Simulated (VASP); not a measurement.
A convergence study with VASP on SiC (zinc blende): one setting is varied, all else stays as given below, so the limit is that of these other settings.

```
CSi
1.0
    0.00000     2.18000     2.18000
    2.18000     0.00000     2.18000
    2.18000     2.18000     0.00000
Si C
1 1
Direct
  0.00000   0.00000   0.00000
  0.25000   0.25000   0.25000
```

The numbers are results of LDA (Ceperley-Alder, Perdew-Zunger), VASP's LDA PAW potentials (set 64) (plane waves; VASP), not measurements. The tightest run used: 700 eV cut-off, 20×20×20 Γ-centred mesh, tetrahedra with Blöchl corrections, potentials Si C.

Gaps are read on the run's mesh, which can miss a band edge.

```
setting     E (eV/atom)  pressure (GPa)  gap on the mesh (eV)  irreducible k-points
----------  -----------  --------------  --------------------  --------------------
3×3×3 mesh      -8.0674           -3.02                 2.406                     4
4×4×4 mesh      -8.2576           -4.15                 1.252                     8
5×5×5 mesh      -8.3035           -4.41                 1.750                    10
6×6×6 mesh      -8.3160           -4.49                 1.300                    16
```

Q: These are the cheaper rows. Estimate the results at 20×20×20 mesh, and how far the last row shown lies from them.

A: 
```
quantity              tightest run  last row shown is off by
--------------------  ------------  ------------------------
E (eV/atom)                -8.3215                    0.0055
pressure (GPa)               -4.53                      0.04
gap on the mesh (eV)         1.308                    -0.007
```

The compound is SiC in the zinc blende structure. The cell was not relaxed at this level.
